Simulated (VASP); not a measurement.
A 71-atom supercell of GaN (wurtzite) holds Si on the Ga site with a neighbouring N vacancy in charge state +1. It is relaxed twice, with the total moment held at 1 and at 3 μB. All values below come from HSE06 screened hybrid, VASP's PBE PAW potentials (set 64) (plane waves; VASP). Numerical set-up: PREC = Normal, LREAL = Auto, ISYM = 0, NELECT = 283.0, EDIFF = 1E-5, 400 eV cut-off, 1×1×1 Γ-centred mesh, Gaussian smearing of 0.050 eV, potentials Ga N Si.

The cell is charged, with a uniform compensating background. The supercell is sampled at Γ alone, which is coarse: total energies, pressure and levels can be off, energies of defects by several tenths of an eV.

**Question.** Which spin state lies lower, and by how much?

**Answer.** The state with 1 μB lies lower, by 3.06 eV.

The cell is a supercell with a defect, built from GaN (wurtzite). The cell's shape and the atomic positions of both states come from PBE relaxations; the HSE06 energies are single points at those geometries, where forces of up to 0.45 eV/Å remain.
